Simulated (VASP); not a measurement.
An input for the unnamed code (written as the equivalent of a VASP run, and not itself run):

Unnamed-code input:
```yaml
crystal:
  lattice:
    - [0.0000000, 3.3450450, 3.3893810]
    - [3.4453600, 0.0000000, 3.3893810]
    - [3.4453600, 3.3450450, 0.0000000]
  atoms:
    - { symbol: Mg, position: [0.2500000, 0.2500000, 0.2500000] }
    - { symbol: Mg, position: [0.7500000, 0.7500000, 0.7500000] }
    - { symbol: Sn, position: [-0.0058910, 0.0058910, 0.0058910] }
kpoints:
  mp_grid: { grid: [5, 5, 5] }
hamiltonian:
  xc: r2scan
  pseudopotentials: { kind: paw }
scf:
  occupations: { method: gaussian, width: 0.05 }
  max_iter: 100
output: { forces: true, stress: true, eigenvalues: true }
```

Problem. Translate this input to VASP (INCAR, KPOINTS, POSCAR, choice of POTCAR).

Solution. Several could match; the one computed here: 
File POSCAR:
```
Mg2Sn
1
    0.0000000000     3.3450450000     3.3893810000
    3.4453600000     0.0000000000     3.3893810000
    3.4453600000     3.3450450000     0.0000000000
Mg Sn
2 1
Direct
  0.2500000000   0.2500000000   0.2500000000
  0.7500000000   0.7500000000   0.7500000000
 -0.0058910000   0.0058910000   0.0058910000
```

File KPOINTS:
```
Automatic mesh
0
Gamma
5 5 5
0 0 0
```

INCAR:
```
ISMEAR=0
ALGO=Normal   # blocked Davidson
SIGMA=0.05   # width (eV)
LMAXMIX=4
LWAVE=.FALSE.
LREAL=.FALSE.
PREC=Accurate
EDIFF=1E-6   # SCF stop (eV)
METAGGA=R2SCAN
NELM=100
ISIF=2
SYSTEM=Mg2Sn
LMIXTAU=.TRUE.
LCHARG=.FALSE.
ENCUT=400
LASPH=.TRUE.   # aspherical one-centre terms
```

POTCAR, in this order: Mg Sn_d (PBE.64 set). Program: vasp_std.

What does not carry over: each code has its own PAW files, so the cut-off isn't converted (ENCUT is set for VASP's; basis.ecutwfc is left out, and the unnamed code then takes the one that its files recommend); the unnamed code stops its SCF on the density residual and VASP on the energy change (EDIFF).

The compound is Mg2Sn in the antifluorite structure. The cell was not relaxed at this level, atoms are displaced from their ideal sites. The run is one of a series of settings (GGA removed, LMIXTAU = .TRUE., METAGGA = R2SCAN against the base run), some of them coarse on purpose.
